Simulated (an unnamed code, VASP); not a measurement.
# Two plane-wave programs on SiTe2

```
CELL_PARAMETERS angstrom
3.75082 0.00000 0.00000
-1.87541 3.24831 0.00000
0.00000 0.00000 32.00000
ATOMIC_POSITIONS crystal
Si 0.00000 0.00000 0.50000
Te 0.33333 0.66667 0.55078
Te 0.66667 0.33333 0.44922
```

The cell was built by a generator and needn't be a form met in nature.

Alike in both runs: functional PBE; dispersion D3(BJ); k mesh 15 × 15 × 1; occupations gaussian, width 0.1 eV; no spin polarisation.

The unnamed code relaxed the structure, and its values are those at the end. VASP's run is a single point on that final structure, the one shown.

|  | VASP | unnamed code |
| --- | --- | --- |
| version | VASP 6.6.1 | unnamed code |
| potentials or method | VASP PAW PBE potentials, release 64 (Si, Te) | scalar-relativistic, plane waves, PAW |
| plane-wave cutoff (eV) | 520 | 420 |
| valence electrons in the cell | 16 | 36 |

|  | VASP | unnamed code | unnamed code less VASP |
| --- | --- | --- | --- |
| gap on the k mesh at the Fermi level (eV) | none | none | - |
| rms of the force components (eV/Å) | 0.011 | 0.001 | -0.0097 |
| work function, face that differs most (eV) | 4.80 | 4.79 | -0.007 |

A gap of «none» marks a metal or a gap that the smearing closes. The two sets of potentials don't hold the same shells in valence.

The runs have no spin-orbit coupling, so splittings on Te are missing.
